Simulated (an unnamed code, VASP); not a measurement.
# Cross-check of TePtSe between VASP and the unnamed code, part 3 of 3

Aim: how closely do two programs agree when they are given the same cell, functional and k mesh? The cell is taken from a series of runs on this material, whose earlier steps may have relaxed, scaled, displaced or heated it; both programs get it as it stands.

VASP 6.6.1 and the unnamed code.

So far: The structure; the unnamed code: zone-centre phonons, PBEsol, pair 1; VASP: zone-centre phonons, PBEsol, pair 1; Differences.

## 5. The unnamed code: zone-centre phonons, PBEsol, pair 2

Level of this step: the unnamed code beside VASP: Kohn-Sham DFT, plane waves, PBEsol (unnamed code).

Second derivatives magnify differences that forces hide, and they need a tight electronic threshold.

The cell is taken from a series of runs on this material, whose earlier steps may have relaxed, scaled, displaced or heated it; both programs get it as it stands.

input.yaml

```yaml
crystal:
  lattice:
    - [3.7637732646, 0.0, 0.0]
    - [-1.8818866323, 3.2595232612, 0.0]
    - [0.0, 0.0, 30.0]
  atoms:
    - { symbol: Pt, position: [0.0, 0.0, 0.3337503858] }
    - { symbol: Se, position: [0.3333333333, 0.6666666667, 0.3774655829] }
    - { symbol: Te, position: [0.6666666667, 0.3333333333, 0.2854506979] }
  periodic: [true, true, false]
kpoints:
  mp_grid: { grid: [9, 9, 1] }
hamiltonian:
  xc: pbesol
  pseudopotentials: { kind: paw, paw: { folder: soft_1 }, xc_functional: pbe }
scf:
  occupations: { method: fixed }
output:
  eigenvalues: true
phonons:
  method: dfpt
```

Started as:

```bash
> dft run input.yaml --threads 4 --pin off --max-ram 16384MiB --backend cpu --events-out ev --progress --plain --runs-dir out
```

Numbers of over 12 decimals in the logs are rounded to 6 here.

Log:

```text
[...]
Crystal: 3 atoms, lattice volume = 368.043 Å³
Basis set: ecut = 420 eV, 7229 PW (Γ), exchange–correlation on 54×54×432 points (8 copies of the dense FFT grid, shifted against one another)
Bands: 30, of which v1, the nominal top of the filled ones, is band 25 counted from 1 (24 counted from 0)
Symmetry: 6 space group operations
k-points: 25 of 81 (irreducible under 2 space group operations, time reversal used)
[...]
k-point 24: bands = [... 21 lower, -7.8020, -7.1550, -6.8502, -5.7230, -4.2205, -3.1927, 0.0614 (0.0614°), 0.7915, ... 1 higher]
  ° read free of the cell's end (the report's vacuum.weakly_bound_levels)
[...]
ASR residual: 1.647e-4 → 0.000e0 eV/Å²; symmetrization residual: 4.985e-5 eV/Å²
  ASR residual per site (eV/Å²): 1.65e-4 6.62e-5 1.16e-4
  Γ frequencies (cm⁻¹): 0.00 0.00 0.00 152.58 152.58 175.30 207.25 207.25 213.12
[...]
[key lines of the parts left out:]
SCF converged after 13 iterations
Free energy (F): -24712.115102 eV
Fermi energy:    -5.047344 eV
```

Wall time 84 s (4 threads of Arm Neoverse V1, shared host); peak memory 1.4 GiB.

## 6. VASP: zone-centre phonons, PBEsol, pair 2

The same cell, functional and mesh now go to VASP, with its own data sets.

INCAR

```
SYSTEM = TePtSe
PREC = Accurate
ENCUT = 500
EDIFF = 1E-08
NELM = 120
ISMEAR = 0
SIGMA = 0.01
LREAL = .FALSE.
ALGO = Normal
GGA = PS
NBANDS = 17
LASPH = .TRUE.
LORBIT = 11
LWAVE = .FALSE.
LCHARG = .FALSE.
ISIF = 2
IBRION = 8
GGA_COMPAT = .FALSE.
EFERMI = MIDGAP
NELMDL = -8
KPAR = 2
```

POSCAR

```
TePtSe
1.0
    3.7637732646      0.0000000000      0.0000000000
   -1.8818866323      3.2595232612      0.0000000000
    0.0000000000      0.0000000000     30.0000000000
Pt Se Te
1 1 1
Direct
    0.0000000000      0.0000000000      0.3337503858
    0.3333333333      0.6666666667      0.3774655829
    0.6666666667      0.3333333333      0.2854506979
```

KPOINTS

```
Automatic mesh
0
Gamma
9 9 1
0 0 0
```

PAW data sets: Pt, Se and Te (PBE family, release 64).

Started as:

```bash
> mpirun -np 2 vasp_std
```

Log:

```text
[banner, memory and clock lines left out]
running    2 mpi-ranks, on    1 nodes
[...]
[... a notice as in an earlier step ...]

 LDA part: xc-table for (Slater+PW92), standard interpolation
 POSCAR, INCAR and KPOINTS ok, starting setup
[...]
entering main loop
       N       E                     dE             d eps       ncg     rms          rms(c)
DAV:   1     0.167358544912E+03    0.16736E+03   -0.65044E+03   408   0.870E+02
DAV:   2     0.289009856455E+01   -0.16447E+03   -0.15565E+03   638   0.152E+02
DAV:   3    -0.157707542812E+02   -0.18661E+02   -0.18520E+02   547   0.658E+01
DAV:   4    -0.160627293828E+02   -0.29198E+00   -0.29165E+00   541   0.996E+00
[...]
DAV:  31    -0.152687673521E+02   -0.34065E-07    0.28775E-10   413   0.465E-05    0.375E-05
DAV:  32    -0.152687673644E+02   -0.12256E-07    0.44383E-10   406   0.215E-05    0.210E-05
DAV:  33    -0.152687673678E+02   -0.34488E-08    0.50629E-10   431   0.134E-05
   1 F= -.15268767E+02 E0= -.15268767E+02  d E =0.000000E+00
[...]
RMM:   8    -0.398832758153E-01    0.14582E-06   -0.22229E-07  2535   0.248E-04    0.218E-04
RMM:   9    -0.398832387435E-01    0.37072E-07   -0.43396E-08  2544   0.885E-05    0.877E-05
RMM:  10    -0.398832402086E-01   -0.14651E-08   -0.11719E-08  2508   0.521E-05    0.167E-05
 first order change of Fermi-energy  -0.34320E+00
 force on displaced ion       3 direction 1 :  -8.907   0.000  -0.000
 Linear response progress:
  Degree of freedom:   6/  6
       N       E                     dE             d eps       ncg     rms          rms(c)
RMM:   1    -0.800301047602E-01   -0.80030E-01    0.29912E-02   951   0.105E+00
RMM:   2    -0.790629059392E-01    0.96720E-03   -0.14730E-03   675   0.212E-01    0.154E-01
RMM:   3    -0.788685749368E-01    0.19433E-03   -0.14968E-04   710   0.625E-02    0.101E-01
RMM:   4    -0.787942607728E-01    0.74314E-04   -0.15666E-04   740   0.551E-02    0.348E-02
[...]
RMM:  17    -0.787891695552E-01   -0.49207E-07   -0.10294E-07   804   0.565E-05    0.468E-06
RMM:  18    -0.787891915529E-01   -0.21998E-07   -0.11768E-08   789   0.335E-05    0.751E-06
RMM:  19    -0.787891993896E-01   -0.78367E-08   -0.56760E-08   721   0.180E-05    0.361E-06
 first order change of Fermi-energy   0.15923E+00
 force on displaced ion       3 direction 3 :  -0.000   0.000 -10.136
 Linear response finished
```

Hardware: 2 MPI ranks of Intel Xeon Platinum 8375C at 2.90GHz (Ice Lake), shared host.

From OUTCAR (step 6):

```text
  Total        1.3806107      1.3806107     -0.0096399      0.0000000      0.0000000     -0.0000000
  in kB        6.0101182      6.0101182     -0.0419649      0.0000000      0.0000000     -0.0000000
  external PRESSURE =       3.9927571 kB  Pullay stress =       0.0000000 kB

 POSITION                                       TOTAL-FORCE (eV/Angst)
 -----------------------------------------------------------------------------------
      0.00000      0.00000     10.01251        -0.000000      0.000000     -0.009239
     -0.00000      2.17302     11.32397         0.000000      0.000000      0.006919
      1.88189      1.08651      8.56352        -0.000000      0.000000      0.002321
 -----------------------------------------------------------------------------------
    total drift:                                0.000000      0.000000     -0.000223

[... 1 part as in an earlier step ...]

[... 1 further part left out ...]
```

## 7. Differences

What differs besides the data sets and the points named for the pairs above, as far as they apply: the data sets hold 50 valence electrons in the unnamed code (on its PAW soft_1 files) and 22 in VASP. Total energies have different zeros and are not compared.

The two programs side by side:

```csv
quantity,unnamed code,VASP,difference
optical mode 1 to 2 (cm⁻¹),152.6,152.6,-0.04 %
optical mode 3 (cm⁻¹),175.3,175.8,-0.29 %
optical mode 4 to 5 (cm⁻¹),207.2,207.7,-0.22 %
optical mode 6 (cm⁻¹),213.1,213.6,-0.22 %
```

Modes are paired by rising frequency, not by their patterns, so a pair may set unlike modes beside each other; they are those without the splitting of longitudinal modes. Where the cell holds vacuum, a pressure given here is an average over it and none of the material.

## 8. Results

| Item | Value |
| --- | --- |
| r.m.s. difference of the optical zone-centre modes, each program's sorted by frequency (zone-centre phonons, PBEsol, pair 1) | 0.43 cm⁻¹ |
| r.m.s. difference of the optical zone-centre modes, each program's sorted by frequency (zone-centre phonons, PBEsol, pair 2) | 0.39 cm⁻¹ |

What this shows: The r.m.s. difference of the optical zone-centre modes, each program's sorted by frequency is 0.43 cm⁻¹ (zone-centre phonons, PBEsol, pair 1). The data sets hold unlike numbers of valence electrons (50 in the unnamed code and 22 in VASP), so part of the differences may come from the potentials. How closely two codes agree says nothing of how well the functional describes the real material.

[Lines on the potential files, build, host, timing and source positions are cut from VASP's logs without a mark.]

[Logs are printed without paths, hosts, clocks, repeated set-up lines and the standing remarks that a program may print on its own settings, such as how far it seeks lower states.]

[Hosts, paths, dates, database ids (printed as entryN), source tags and the programs' standing remarks are cut or masked in the printed files.]

[VASP runs that did not converge can be left out without a line of their own.]
